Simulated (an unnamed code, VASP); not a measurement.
# SrCl2 (1T-SrCl2 monolayer): VASP beside the unnamed code

One calculation is typed for both programs; each brings its own data sets and cutoff. How far apart do they land?

Calculated with the unnamed code; plane waves, with VASP 6.6.1 beside it; single point at PBE with D3(BJ).

## Step 1: The structure

The cell holds 3 atoms: 2 Cl and 1 Sr. Its edges and angles: a = 4.397 Å, b = 4.397 Å, c = 21.471 Å, α = 90.0°, β = 90.0°, γ = 120.0°. Vacuum lies along c.

Coordinates:

```
Cl Sr
1.0
     4.39664    0.00000    0.00000
    -2.19832    3.80760    0.00000
     0.00000    0.00000   21.47085
Cl Sr
2 1
Cartesian
  2.1983 1.2692 9.3093
  0.0000 2.5384 12.1615
  0.0000 0.0000 10.7354
```

## Step 2: VASP: single point, PBE with D3(BJ)

With cell and atoms fixed, the geometry can't cause a difference; cores, projectors, grids and the points listed under the comparison can.

Lines of VASP's logs that name or quote its potential files are left out.

The input, INCAR:

```
SYSTEM = SrCl2
PREC = Normal
ENCUT = 350
EDIFF = 1E-06
NELM = 120
ISMEAR = -1
SIGMA = 0.05
LREAL = .FALSE.
ALGO = Fast
GGA = PE
IVDW = 12
NBANDS = 25
LORBIT = 11
LWAVE = .FALSE.
LCHARG = .TRUE.
IDIPOL = 3
LDIPOL = .TRUE.
DIPOL = 0.5 0.5 0.5
LVHAR = .TRUE.
LVACPOTAV = .TRUE.
LELF = .TRUE.
NEDOS = 1500
```

The input, POSCAR:

```
SrCl2
1.0
    4.3966410825      0.0000000000      0.0000000000
   -2.1983205412      3.8076028687      0.0000000000
    0.0000000000      0.0000000000     21.4708469102
Cl Sr
2 1
Direct
    0.6666666667      0.3333333333      0.4335793307
    0.3333333333      0.6666666667      0.5664206693
    0.0000000000      0.0000000000      0.5000000000
```

The input, KPOINTS:

```
Automatic mesh
0
Gamma
12 12 1
0 0 0
```

The projector-augmented-wave data sets are Cl and Sr_sv (PBE family, release 64).

Run with:

```sh
mpirun -np 2 vasp_std
```

Numbers of over 12 decimals in the logs are rounded to 6 here.

The log of the run:

```text
[banner, memory and clock lines left out]
running    2 mpi-ranks, on    1 nodes
 distrk:  each k-point on    2 cores,    1 groups
 distr:  one band on    1 cores,    2 groups

 POSCAR found type information on POSCAR ClSr
 POSCAR found :  2 types and       3 ions
 LDA part: xc-table for (Slater+PW92), standard interpolation
|                                                                             |
|           W    W    AA    RRRRR   N    N  II  N    N   GGGG   !!!           |
|           W    W   A  A   R    R  NN   N  II  NN   N  G    G  !!!           |
|           W    W  A    A  R    R  N N  N  II  N N  N  G       !!!           |
|           W WW W  AAAAAA  RRRRR   N  N N  II  N  N N  G  GGG   !            |
|           WW  WW  A    A  R   R   N   NN  II  N   NN  G    G                |
|           W    W  A    A  R    R  N    N  II  N    N   GGGG   !!!           |
|                                                                             |
|     The number of bands has been changed from the values supplied in        |
|     The orbitals not found in the WAVECAR file will be initialized with     |
|     random numbers, which is usually adequate. For correlated               |
|     calculations, however, you should redo the groundstate calculation.     |
|     I found NBANDS = 25. Now, NBANDS = 26.                                  |
|                                                                             |

 POSCAR, INCAR and KPOINTS ok, starting setup
 FFT: planning ... GRIDC
 FFT: planning ... GRID_SOFT
 FFT: planning ... GRID
 WAVECAR not read
 entering main loop
       N       E                     dE             d eps       ncg     rms          rms(c)
DAV:   1     0.140145406433E+03    0.14015E+03   -0.77750E+03  1140   0.487E+02
DAV:   2     0.623424957831E+01   -0.13391E+03   -0.12946E+03  1426   0.138E+02
DAV:   3    -0.126033431431E+02   -0.18838E+02   -0.18728E+02  1558   0.470E+01
DAV:   4    -0.130198188908E+02   -0.41648E+00   -0.41558E+00  1462   0.707E+00
DAV:   5    -0.130292847169E+02   -0.94658E-02   -0.94644E-02  1462   0.801E-01    0.154E+01
RMM:   6    -0.126373160235E+02    0.39197E+00   -0.59421E-01  1292   0.259E+00    0.949E+00
RMM:   7    -0.126467107638E+02   -0.93947E-02   -0.71313E-01  1415   0.298E+00    0.139E+00
RMM:   8    -0.126281930740E+02    0.18518E-01   -0.75235E-02  1346   0.108E+00    0.312E-01
RMM:   9    -0.126282805477E+02   -0.87474E-04   -0.58385E-03  1502   0.341E-01    0.177E-01
RMM:  10    -0.126284197665E+02   -0.13922E-03   -0.15921E-03  1470   0.141E-01    0.102E-01
RMM:  11    -0.126283824846E+02    0.37282E-04   -0.47983E-04  1482   0.802E-02    0.707E-02
RMM:  12    -0.126285851496E+02   -0.20267E-03   -0.19195E-04  1535   0.414E-02    0.436E-02
RMM:  13    -0.126290176966E+02   -0.43255E-03   -0.16337E-04  1431   0.417E-02    0.520E-02
RMM:  14    -0.126293647515E+02   -0.34705E-03   -0.93838E-05  1492   0.262E-02    0.132E-02
RMM:  15    -0.126296398912E+02   -0.27514E-03   -0.61226E-05  1456   0.217E-02    0.239E-02
RMM:  16    -0.126297676450E+02   -0.12775E-03   -0.16113E-05  1440   0.138E-02    0.125E-02
RMM:  17    -0.126297939194E+02   -0.26274E-04   -0.36109E-06  1415   0.617E-03    0.109E-02
RMM:  18    -0.126298147038E+02   -0.20784E-04   -0.13687E-06  1285   0.401E-03    0.226E-03
RMM:  19    -0.126298263998E+02   -0.11696E-04   -0.56189E-07  1192   0.245E-03    0.156E-03
RMM:  20    -0.126298289926E+02   -0.25928E-05   -0.16137E-07  1123   0.141E-03    0.829E-04
RMM:  21    -0.126298298640E+02   -0.87140E-06   -0.59216E-08  1045   0.988E-04
|                                                                             |
|           W    W    AA    RRRRR   N    N  II  N    N   GGGG   !!!           |
|           W    W   A  A   R    R  NN   N  II  NN   N  G    G  !!!           |
|           W    W  A    A  R    R  N N  N  II  N N  N  G       !!!           |
|           W WW W  AAAAAA  RRRRR   N  N N  II  N  N N  G  GGG   !            |
|           WW  WW  A    A  R   R   N   NN  II  N   NN  G    G                |
|           W    W  A    A  R    R  N    N  II  N    N   GGGG   !!!           |
|                                                                             |
|     Did not find any points to average over, which means that no vacuum     |
|     field-free region was found. Please increase the size of  your cell     |
|     in the dimension of the dipole correction to obtain accurate            |
|     workfunction values.                                                    |
|                                                                             |

   1 F= -.13012039E+02 E0= -.13012039E+02  d E =-.879808E-10
```

Parts of OUTCAR (step 2):

```text
ion  position               nearest neighbor table
   1  0.667  0.333  0.434-   3 2.91   3 2.91   3 2.91
   2  0.333  0.667  0.566-   3 2.91   3 2.91   3 2.91
   3  0.000  0.000  0.500-   1 2.91   2 2.91   2 2.91   1 2.91   1 2.91   2 2.91

  LATTYP: Found a hexagonal cell.
 ALAT       =     4.3966410825
 C/A-ratio  =     4.8834659249

 Subroutine GETGRP returns: Found 12 space group operations
 (whereof 12 operations were pure point group operations)

The static configuration has the point symmetry D_3d.

 Found     19 irreducible k-points:

   k-points           NKPTS =     19   k-points in BZ     NKDIM =     19   number of bands    NBANDS=     26

   dimension x,y,z NGX =    20 NGY =   20 NGZ =   98
   dimension x,y,z NGXF=    40 NGYF=   40 NGZF=  196

   ENCUT  =  350.0 eV  25.72 Ry    5.07 a.u.   6.71  6.71 32.75*2*pi/ulx,y,z

   NELECT =      24.0000    total number of electrons

 k-points in reciprocal lattice and weights: Automatic mesh
   0.00000000  0.00000000  0.00000000       0.007
   0.08333333  0.00000000  0.00000000       0.042
   0.16666667  0.00000000  0.00000000       0.042
   0.25000000  0.00000000  0.00000000       0.042
   0.33333333  0.00000000  0.00000000       0.042
   0.41666667  0.00000000  0.00000000       0.042
   0.50000000  0.00000000  0.00000000       0.021
   0.08333333  0.08333333  0.00000000       0.042
   0.16666667  0.08333333  0.00000000       0.083
[...]
0.33333333  0.25000000  0.00000000       0.083
   0.33333333  0.33333333  0.00000000       0.014

 dipolmoment           0.000000      0.000000     -0.000000 electrons x Angstroem

 average (electrostatic) potential at core
       1 -98.9538       2 -98.9538       3 -44.5156

 E-fermi :  -5.0680

 k-point     1 :       0.0000    0.0000    0.0000
  band No.  band energies     occupation
    ...
      8      -7.1510      2.00000
      9      -7.1510      2.00000
     10      -6.3558      2.00000
     11      -6.3558      2.00000
     12      -6.3096      2.00000
     13      -0.3613      0.00000
     14       0.7345      0.00000
     15       0.7346      0.00000
     16       0.9644      0.00000
     17       1.4751      0.00000
    ...

 k-point     2 :       0.0833    0.0000    0.0000
  band No.  band energies     occupation
    ...
      8      -7.1734      2.00000
      9      -7.1358      2.00000
     10      -6.4282      2.00000
     11      -6.3778      2.00000
     12      -6.2805      2.00000
     13      -0.2170      0.00000
     14       0.6279      0.00000
     15       0.8170      0.00000
     16       0.9935      0.00000
     17       1.4768      0.00000
    ...

 k-point     3 :       0.1667    0.0000    0.0000
  band No.  band energies     occupation
    ...
      8      -7.2126      2.00000
      9      -7.0938      2.00000
     10      -6.5937      2.00000
     11      -6.4375      2.00000
     12      -6.2298      2.00000
     13       0.1157      0.00000
     14       0.5133      0.00000
     15       1.0510      0.00000
     16       1.0579      0.00000
     17       1.4656      0.00000
    ...

 Edisp (eV)   -0.38221

  Total       0.01139     0.01139    -0.06137     0.00000     0.00000     0.00000
  in kB       0.05076     0.05076    -0.27356     0.00000     0.00000     0.00000
  external pressure =       -0.06 kB  Pullay stress =        0.00 kB

  energy-cutoff  :      350.00
  volume of cell :      359.44
      direct lattice vectors                 reciprocal lattice vectors
     4.396641083  0.000000000  0.000000000     0.227446358  0.131316216  0.000000000
    -2.198320541  3.807602869  0.000000000     0.000000000  0.262632432  0.000000000
     0.000000000  0.000000000 21.470846910     0.000000000  0.000000000  0.046574781

 POSITION                                       TOTAL-FORCE (eV/Angst)
 -----------------------------------------------------------------------------------
      2.19832      1.26920      9.30932        -0.000000      0.000000      0.016019
     -0.00000      2.53840     12.16153         0.000000     -0.000000     -0.016019
      0.00000      0.00000     10.73542         0.000000     -0.000000      0.000000
 -----------------------------------------------------------------------------------
    total drift:                                0.000000      0.000000      0.000000

  FREE ENERGIE OF THE ION-ELECTRON SYSTEM (eV)
  ---------------------------------------------------
  free  energy   TOTEN  =       -13.0120389342 eV

  energy  without entropy=      -13.0120389341  energy(sigma->0) =      -13.01203893

 vacuum level on the upper side and lower side of the slab         1.808         1.808

 total charge
# of ion       s       p       d       tot
------------------------------------------
    1        1.592   3.567   0.000   5.159
    2        1.592   3.567   0.000   5.159
    3        2.002   5.775   0.173   7.950
--------------------------------------------------
tot          5.185  12.909   0.173  18.268

[... 3 further parts left out ...]
```

## Step 3: unnamed code: single point, PBE with D3(BJ)

The unnamed code runs on its default PAW (the set named soft_2) files.

The same cell, functional, mesh and smearing now go to the unnamed code, which takes its cutoff from its data sets.

The input, input.yaml:

```yaml
crystal:
  lattice:
    - [4.3966410825, 0.0, 0.0]
    - [-2.1983205412, 3.8076028687, 0.0]
    - [0.0, 0.0, 21.4708469102]
  atoms:
    - { symbol: Cl, position: [0.6666666667, 0.3333333333, 0.4335793307] }
    - { symbol: Cl, position: [0.3333333333, 0.6666666667, 0.5664206693] }
    - { symbol: Sr, position: [0.0, 0.0, 0.5] }
hamiltonian:
  xc: pbe
  pseudopotentials: { kind: paw }
  dispersion: d3bj
kpoints:
  mp_grid: { grid: [12, 12, 1] }
scf:
  occupations: { method: fermi_dirac, width: 0.05 }
  n_extra_bands: 4
efield:
  axis: 3
  dipole_correction: true
  ramp_width: 0.04
output:
  forces: true
  eigenvalues: true
```

Run with:

```sh
dft run input.yaml --threads 2 --pin off --max-ram 4608MiB --backend cpu --events-out ev --progress --plain --runs-dir out
```

The log of the run:

```text
scf.n_extra_bands = 4 over 12 filled bands (N_el = 24.0): the run solves 16 bands
Engine: dft, aarch64-unknown-linux-gnu
Pseudopotentials: kind: paw
Pseudopotential: Cl, paw, valence charge 7, recommended cutoff 420 eV (normal), Cl.paw
Pseudopotential: Sr, paw, valence charge 10, recommended cutoff 420 eV (normal), Sr.paw
Functional definition: PBE
  parameter kappa = 0.804
  parameter beta = 0.066725
  exchange = pbe_x(kappa = kappa, mu = beta*pi^2/3)
  correlation = pbe_c(beta = beta)
Crystal: 3 atoms, lattice volume = 359.436 Å³
Basis set: ecut = 420 eV, 7061 PW (Γ), exchange–correlation on 60×60×288 points (8 copies of the dense FFT grid, shifted against one another)
Bands: 16, of which v1, the nominal top of the filled ones, is band 12 counted from 1 (11 counted from 0)
Symmetry: 6 space group operations
k-points: 19 of 144 (time reversal used)
Non-local potential: Cl, projectors of the file, l = 0: 2, l = 1: 2, l = 2: 2
Non-local potential: Sr, projectors of the file, l = 0: 3, l = 1: 2, l = 2: 2
PAW form: soft (Blöchl's): semilocal exchange-correlation on the pseudo side does not see the compensation charge
PAW one-centre angular grid: Cl, 110 points (default); XC on 64 Gauss nodes
PAW one-centre angular grid: Sr, 110 points (default); XC on 64 Gauss nodes
Initial density: superposition of atomic densities (neutral atoms: chi_scale 0, normalization atom), corrected by the library's trained network
Initial wavefunctions: pseudopotential atomic-orbital guess
Functional: x = pbe(κ = 0.804, μ = 0.219515), c = pbe(β = 0.066725)
SCF iter   1: F=—  HF=-5710.958443 eV  |F-HF|=—  |Δ(HF+E_count)|=         —  Δρ=3.77e-4  dr2=9.31e-4  ethr=1.77e-3  p=0.000 e·Å  D=1.00e-14 V/Å  ΔV_dip=-0.00 eV  dr2_dipole=1.35e-9  V_vac-E_F(+/−)=4.96/4.96 eV  ⟨swp⟩=14.2  Hψ=2995  notcnv=0
efield: sawtooth ramp at fractional position 0.9800 (placed from the atoms, in the widest stretch of the axis that holds none; the zero of the levels goes with the place), width 0.0400; the density the first Hamiltonian is built on has a dipole p = 0.000 e·Å; the dipole correction subtracts the counter field D = 1.00e-14 V/Å, which shifts the + side's vacuum level by -0.00 eV against the − side's; the planar-averaged density in the ramp window peaks in size at 3.9e-7 e/Å³
preconditioner: auto → Resta (q_TF=auto, 1.738 Å⁻¹)  ε∞=1.4  [insulator: Δε(μ)=5.854 eV  Ē_g=13.818 eV  σ=0.050 eV  W_gap=1.00  n_scr=28 (ndim 8)  ℏωp=9.2 eV  f_vac=0.714  D(μ)=0.00/eV (n_scr^D=0)  ε∞_Penn≈1.4  vacuum switching on, ρ_ref=1.4e-2 e/Å³]
SCF iter   2: F=—  HF=-5710.959442 eV  |F-HF|=—  |Δ(HF+E_count)|=   9.99e-4  Δρ=1.77e-4  dr2=2.08e-4  ethr=3.88e-6  p=-0.000 e·Å  D=-1.23e-5 V/Å  ΔV_dip=0.00 eV  dr2_dipole=2.85e-9  V_vac-E_F(+/−)=4.99/4.99 eV  ⟨swp⟩=3.3  Hψ=940  notcnv=0
SCF iter   3: F=—  HF=-5710.959638 eV  |F-HF|=—  |Δ(HF+E_count)|=   1.96e-4  Δρ=9.03e-5  dr2=3.33e-5  ethr=8.69e-7  p=0.000 e·Å  D=9.79e-6 V/Å  ΔV_dip=-0.00 eV  dr2_dipole=8.48e-10  V_vac-E_F(+/−)=5.00/5.00 eV  ⟨swp⟩=2.0  Hψ=473  notcnv=0
SCF iter   4: F=—  HF=-5710.959877 eV  |F-HF|=—  |Δ(HF+E_count)|=   2.39e-4  Δρ=2.20e-5  dr2=1.93e-6  ethr=1.39e-7  p=-0.000 e·Å  D=-2.20e-6 V/Å  ΔV_dip=0.00 eV  dr2_dipole=6.40e-11  V_vac-E_F(+/−)=5.01/5.01 eV  ⟨swp⟩=2.0  Hψ=469  notcnv=0
iter 5 did not close the SCF: its close was put off for the readings that it lacked (scf_convergence_deferred on its scf_iter line)
SCF iter   5: F=-5710.959892 eV  HF=-5710.959892 eV  |F-HF|=4.02e-8  |Δ(HF+E_count)|=   1.46e-5  Δρ=5.95e-6  dr2=7.99e-8  ethr=8.06e-9  p=0.000 e·Å  D=2.37e-6 V/Å  ΔV_dip=-0.00 eV  dr2_dipole=7.79e-11  V_vac-E_F(+/−)=5.01/5.01 eV  ⟨swp⟩=2.1  Hψ=527  notcnv=0
SCF iter   6: F=-5710.959892 eV  HF=-5710.959892 eV  |F-HF|=1.45e-10  |Δ(HF+E_count)|=   6.09e-8  Δρ=7.77e-7  dr2=3.04e-9  ethr=3.33e-10  p=-0.000 e·Å  D=-4.32e-6 V/Å  ΔV_dip=0.00 eV  dr2_dipole=2.41e-10  V_vac-E_F(+/−)=5.01/5.01 eV  ⟨swp⟩=8.7  Hψ=1915  notcnv=0
SCF 1 converged in 6 iterations: F = -5710.959892 eV  dr2 = 3.04e-9
  greatest PAW one-centre occupation: 0.987 electrons in one spin orbital (limit 2), on the Sr atom at site 2 (counted from 0), in its partial waves of l = 0
SCF converged after 6 iterations
Free energy (F): -5710.959892 eV
Harris-Foulkes:  -5710.959892 eV  (|F-HF|=1.45e-10)
Internal energy: -5710.959892 eV  (E = F + TS)
E sigma→0 (E₀):  -5710.959892 eV
Fermi energy:    -2.505741 eV
Dipole field:    D = 0.000011 V/Å  (p = 0.000022 e·Å, saw-weighted, corrected)
Work function:   Φ+ = 5.0117 eV   Φ− = 5.0119 eV
Levels:          The Fermi level and band energies are counted from a zero that moves with the ramp; work functions are not
--- Per-component energies (eV) ---
  E_band       = -339.645049
  E_kinetic    = 567.950163
  E_local      = -8398.302574  (includes V_loc(G=0)·N_el)
  E_nonlocal   = 258.927039
  E_hartree    = 3836.792662
  E_xc         = -388.563871
  E_vxc        = -407.274226  (∫ρ·V_xc dr)
  E_paw        = -4013.343316  (= ΣΔE_a)
  E_vpaw       = -34.532493  (= ΣTr[D̂ρ^β])
  E_aug_tail   = 0.000179  (compensation charges beyond the density's cutoff)
  E_efield     = 0.000000  (sawtooth field / dipole correction)
  E_vefield    = 0.000000  (∫n·V_field dr)
  E_ewald      = 2425.962079
  E_disp       = -0.382251  (pairwise vdW)
  E_smearing   = -0.000000  (= −TS)
  E_closure    = -0.000000  (closes the sum)
  Σ components = -5710.959892   (vs F -5710.959892, Δ=0.00e0)
--- Forces (eV/Å), atoms counted from 1 ---
  atom   1  Cl    -0.00000000     0.00000000     0.03729619
  atom   2  Cl     0.00000000     0.00000000    -0.03734501
  atom   3  Sr    -0.00000000     0.00000000     0.00003425
  max |Σ_I F_I| component: 1.46e-5 eV/Å
--- Band table (eV; the first three rows and the last of 19) ---
  k-point 0: bands = [... 8 lower, -6.4556, -5.6679, -5.6679, -5.6202, 0.3353, 1.4331, 1.4331, 1.6562]
  k-point 1: bands = [... 8 lower, -6.4405, -5.7397, -5.6896, -5.5910, 0.4796, 1.3243, 1.5152, 1.6861]
  k-point 2: bands = [... 8 lower, -6.3988, -5.9034, -5.7483, -5.5400, 0.8125, 1.2083, 1.7487, 1.7503]
  k-point 18: bands = [... 8 lower, -6.4881, -5.9103, -5.8843, -5.8843, 1.5530, 1.7591, 1.7592, 3.4453]
```

It took 7 s on 2 threads of Arm Neoverse V1, shared host; peak memory 0.49 GiB.

## Step 4: Comparison

Known differences besides the potentials themselves: the cutoff is 420 eV in the unnamed code and 350 eV in VASP (PREC = Normal); VASP leaves aspherical gradient terms in its spheres out (LASPH is not set), the unnamed code keeps them. Total energies have different zeros and are not compared.

Both answers:

| quantity | unnamed code | VASP | difference |
| --- | --- | --- | --- |
| gap on the k mesh (eV) | 5.858 | 5.851 | +0.006 |

At this near-relaxed geometry the largest component of a force difference is 21 meV/Å. A gap on the mesh is an upper bound, since the band edges may lie between its points.

## Step 5: Results

| Property | Result |
| --- | --- |
| difference in gap on the k mesh (single point, PBE with D3(BJ)) | 0.0065 eV |
| r.m.s. force difference (single point, PBE with D3(BJ)) | 10 meV/Å |

What this shows: The r.m.s. force difference is 10 meV/Å (single point, PBE with D3(BJ)), within the 12 meV/Å picked in this series as the mark of a large difference. Such differences can come from data sets, numerical settings and the points named under the comparisons, not from the functional's error against experiment.

[Lines on the potential files, build, host, timing and source positions are cut from VASP's logs without a mark.]

[Logs are printed without paths, hosts, clocks, repeated set-up lines and the standing remarks that a program may print on its own settings, such as how far it seeks lower states.]

[Hosts, paths, dates, database ids (printed as entryN), source tags and the programs' standing remarks are cut or masked in the printed files.]
